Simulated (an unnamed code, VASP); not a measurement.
# TaSe2 (2H TaSe2 monolayer) in two plane-wave programs, part 2 of 2

One calculation is typed for both programs; each brings its own data sets. How far apart do they land? Of the first pair: The structure shown is the start of the unnamed-code relaxation below; VASP solves that cell, so the two are compared at the walk's first step.

VASP 6.6.1 and the unnamed code.

So far: Set-up; the unnamed code: relaxation, PBE; VASP: single point, PBE, start cell, pair 1.

## Step 3: VASP: single point, PBE, start cell, pair 1 (continued)

Level of this step: PBE; plane waves and PAW (Ta_pv, Se) (VASP).

Numbers of over 12 decimals in the logs are rounded to 6 here.

Parts of OUTCAR (step 3):

```text
ion  position               nearest neighbor table
   1  0.000  0.000  0.500-   2 2.61   3 2.61   2 2.61   3 2.61   2 2.61   3 2.61
   2  0.333  0.667  0.600-   1 2.61   1 2.61   1 2.61
   3  0.333  0.667  0.400-   1 2.61   1 2.61   1 2.61

  LATTYP: Found a hexagonal cell.
 ALAT       =     3.4803210000
 C/A-ratio  =     4.8156477520

 Subroutine GETGRP returns: Found 12 space group operations
 (whereof 12 operations were pure point group operations)

The static configuration has the point symmetry D_3h.

 Found     10 irreducible k-points:

   k-points           NKPTS =     10   k-points in BZ     NKDIM =     10   number of bands    NBANDS=     17

   dimension x,y,z NGX =    24 NGY =   24 NGZ =  112
   dimension x,y,z NGXF=    48 NGYF=   48 NGZF=  224

   ENCUT  =  400.0 eV  29.40 Ry    5.42 a.u.   5.68  5.68 27.33*2*pi/ulx,y,z

   NELECT =      23.0000    total number of electrons

 k-points in reciprocal lattice and weights: Automatic mesh
   0.00000000  0.00000000  0.00000000       0.016
   0.12500000  0.00000000  0.00000000       0.094
   0.25000000  0.00000000  0.00000000       0.094
   0.37500000  0.00000000  0.00000000       0.094
   0.50000000  0.00000000  0.00000000       0.047
   0.12500000  0.12500000  0.00000000       0.094
   0.25000000  0.12500000  0.00000000       0.188
   0.37500000  0.12500000  0.00000000       0.188
   0.25000000  0.25000000  0.00000000       0.094
   0.37500000  0.25000000  0.00000000       0.094

 average (electrostatic) potential at core
       1 -44.9751       2 -59.7108       3 -59.7108

 E-fermi :  -1.8413

 k-point     1 :       0.0000    0.0000    0.0000
  band No.  band energies     occupation
    ...
      7      -3.8223      2.00000
      8      -3.8223      2.00000
      9      -3.3594      2.00000
     10      -2.7683      2.00000
     11      -2.7683      2.00000
     12      -1.1133      0.00000
     13       1.3007      0.00000
     14       1.3008      0.00000
     15       1.4261      0.00000
     16       1.4261      0.00000
    ...

 k-point     2 :       0.1250    0.0000    0.0000
  band No.  band energies     occupation
    ...
      7      -4.4823      2.00000
      8      -3.8510      2.00000
      9      -3.6576      2.00000
     10      -3.0953      2.00000
     11      -2.7546      2.00000
     12      -1.2915      0.00003
     13       0.9602      0.00000
     14       1.0785      0.00000
     15       1.2451      0.00000
     16       1.6878      0.00000
    ...

 k-point     3 :       0.2500    0.0000    0.0000
  band No.  band energies     occupation
    ...
      8      -4.8000      2.00000
      9      -3.7070      2.00000
     10      -3.2705      2.00000
     11      -3.0491      2.00000
     12      -1.9085      1.58650
     13       0.8546      0.00000
     14       0.9989      0.00000
     15       1.3648      0.00000
     16       2.3826      0.00000
     17       3.8502      0.00000

  Total       -0.0892246     -0.0892247      0.3513203      0.0000000      0.0000000      0.0000000
  in kB       -0.8131151     -0.8131154      3.2016249      0.0000001      0.0000000      0.0000000
  external PRESSURE =       0.5251315 kB  Pullay stress =       0.0000000 kB

  energy-cutoff  :      400.00
  volume of cell :      175.81
      direct lattice vectors                 reciprocal lattice vectors
     3.480321000  0.000000000  0.000000000     0.287329818  0.165889962  0.000000000
    -1.740161000  3.014047000  0.000000000     0.000000000  0.331779830  0.000000000
     0.000000000  0.000000000 16.760000000     0.000000000  0.000000000  0.059665871

 POSITION                                       TOTAL-FORCE (eV/Angst)
 -----------------------------------------------------------------------------------
      0.00000      0.00000      8.38000         0.000000      0.000000      0.000000
     -0.00000      2.00936     10.04866        -0.000000     -0.000000      0.112240
     -0.00000      2.00936      6.71134        -0.000000     -0.000000     -0.112240
 -----------------------------------------------------------------------------------
    total drift:                               -0.000233      0.000474      0.000000

  FREE ENERGIE OF THE ION-ELECTRON SYSTEM (eV)
  ---------------------------------------------------
  free  energy   TOTEN  =       -21.2581033270 eV

  energy  without entropy=      -21.2327484657  energy(sigma->0) =      -21.24542590

 total charge
# of ion       s       p       d       tot
------------------------------------------
    1        0.287   6.174   2.270   8.731
    2        1.468   2.368   0.050   3.887
    3        1.468   2.368   0.050   3.887
--------------------------------------------------
tot          3.224  10.911   2.370  16.504

[... 3 further parts left out ...]
```

This run has no spin polarisation. Its electron count is odd, so without a moment it is a metal by construction.

## Step 4: Differences

Known differences besides the potentials themselves: the data sets hold 45 valence electrons in the unnamed code (on its PAW soft_1 files) and 23 in VASP; the cutoff is 420 eV in the unnamed code and 400 eV in VASP. Total energies have different zeros and are not compared.

Forces (eV/Å; atoms numbered as in POSCAR):

```
atom       unnamed x, y, z          VASP x, y, z
 Ta1   0.000, 0.000, 0.000   0.000, 0.000, 0.000
 Se2   0.000, 0.000, 0.080   0.000, 0.000, 0.112
 Se3  0.000, 0.000, -0.080  0.000, 0.000, -0.112
```

The forces differ by 15 meV/Å r.m.s., which is 29.0 % of the r.m.s. force of 0.053 eV/Å (both taken over all components). Where the cell holds vacuum, a pressure given here is an average over it and none of the material.

## Step 5: unnamed code: relaxation, PBE

This run makes the geometry at which the two programs are then compared.

The structure compared here is the end of the unnamed-code relaxation.

This is the run of step 2 again, met here at its other cell.

## Step 6: VASP: single point, PBE, cell relaxed in part, pair 2

The same cell, functional, mesh and smearing now go to VASP, with its own data sets.

INCAR reads:

```
SYSTEM = TaSe2
PREC = Accurate
ENCUT = 500
EDIFF = 1E-06
NELM = 120
ISMEAR = -1
SIGMA = 0.05
LREAL = .FALSE.
ALGO = Normal
GGA = PE
NBANDS = 17
LASPH = .TRUE.
LORBIT = 11
LWAVE = .FALSE.
LCHARG = .FALSE.
ISIF = 2
GGA_COMPAT = .FALSE.
```

POSCAR reads:

```
TaSe2
1.0
    3.4714184775      0.0000000000      0.0000000000
   -1.7357092388      3.0063365887      0.0000000000
    0.0000000000      0.0000000000     16.7600000000
Ta Se
1 2
Direct
    0.0000000000      0.0000000000      0.5000000000
    0.3333333333      0.6666666667      0.6000679444
    0.3333333333      0.6666666667      0.3999320556
```

KPOINTS reads:

```
Automatic mesh
0
Gamma
8 8 1
0 0 0
```

PAW data sets: Ta_pv and Se (PBE family, release 64).

Run with:

```console
> mpirun -np 1 vasp_std
```

What it wrote:

```text
[... set-up lines as in an earlier step ...]
 entering main loop
       N       E                     dE             d eps       ncg     rms          rms(c)
DAV:   1     0.124364296786E+03    0.12436E+03   -0.10381E+04   420   0.101E+03
DAV:   2    -0.111756041351E+02   -0.13554E+03   -0.13343E+03   448   0.207E+02
DAV:   3    -0.223020234359E+02   -0.11126E+02   -0.11076E+02   460   0.580E+01
DAV:   4    -0.224791590127E+02   -0.17714E+00   -0.17660E+00   487   0.812E+00
[...]
DAV:  19    -0.212598277670E+02   -0.22206E-05   -0.13809E-07   363   0.125E-03    0.395E-04
DAV:  20    -0.212598293789E+02   -0.16119E-05   -0.96958E-08   311   0.886E-04    0.137E-04
DAV:  21    -0.212598295973E+02   -0.21837E-06   -0.11407E-08   221   0.316E-04
   1 F= -.21259830E+02 E0= -.21247343E+02  d E =-.249731E-01
```

Hardware: 1 MPI rank of AMD EPYC 9R05 (Zen 5), shared host.

OUTCAR, selected parts (step 6):

```text
  Total        0.0398561      0.0398561      0.0797796     -0.0000000      0.0000000     -0.0000000
  in kB        0.3650794      0.3650794      0.7307755     -0.0000000      0.0000000     -0.0000000
  external PRESSURE =       0.4869781 kB  Pullay stress =       0.0000000 kB

 POSITION                                       TOTAL-FORCE (eV/Angst)
 -----------------------------------------------------------------------------------
      0.00000      0.00000      8.38000        -0.000000      0.000000      0.000000
     -0.00000      2.00422     10.05714         0.000000      0.000000      0.026661
     -0.00000      2.00422      6.70286         0.000000     -0.000000     -0.026661
 -----------------------------------------------------------------------------------
    total drift:                                0.000000     -0.000000     -0.000000

  FREE ENERGIE OF THE ION-ELECTRON SYSTEM (eV)
  ---------------------------------------------------
  free  energy   TOTEN  =       -21.2598295973 eV

  energy  without entropy=      -21.2348565232  energy(sigma->0) =      -21.24734306

[... 1 part as in an earlier step ...]

[... 2 further parts left out ...]
[key lines of the parts left out:]
E-fermi :  -1.8135
```

## Step 7: Comparison

What differs besides the data sets and the points named for the pairs above, as far as they apply: the data sets hold 45 valence electrons in the unnamed code (on its PAW soft_1 files) and 23 in VASP; the cutoff is 420 eV in the unnamed code and 500 eV in VASP; the unnamed code's pressure holds a Pulay correction, VASP's none. Total energies have different zeros and are not compared.

Compared:

```
      quantity  unnamed  VASP  difference
pressure (GPa)   -0.02  0.05       -0.07
```

The largest component of a force difference here is 32 meV/Å. Where the cell holds vacuum, a pressure given here is an average over it and none of the material.

## Step 8: What came out

- r.m.s. force difference (single point, PBE, start cell, pair 1): 15 meV/Å
- r.m.s. force difference (single point, PBE, cell relaxed in part, pair 2): 15 meV/Å

**Reading.** The r.m.s. force difference is 15 meV/Å (single point, PBE, start cell, pair 1), beyond the 12 meV/Å picked in this series as the mark of a large difference. The data sets hold unlike numbers of valence electrons (45 in the unnamed code and 23 in VASP), so part of the differences may come from the potentials. What causes the difference of the single point, PBE, start cell, pair 1 pair stays open here. What causes the difference of the single point, PBE, cell relaxed in part, pair 2 pair stays open here. How closely two codes agree says nothing of how well the functional describes the real material.

[Lines on the potential files, build, host, timing and source positions are cut from VASP's logs without a mark.]

[Logs are printed without paths, hosts, clocks, repeated set-up lines and the standing remarks that a program may print on its own settings, such as how far it seeks lower states.]

[Hosts, paths, dates, database ids (printed as entryN), source tags and the programs' standing remarks are cut or masked in the printed files.]

[VASP runs that did not converge can be left out without a line of their own.]
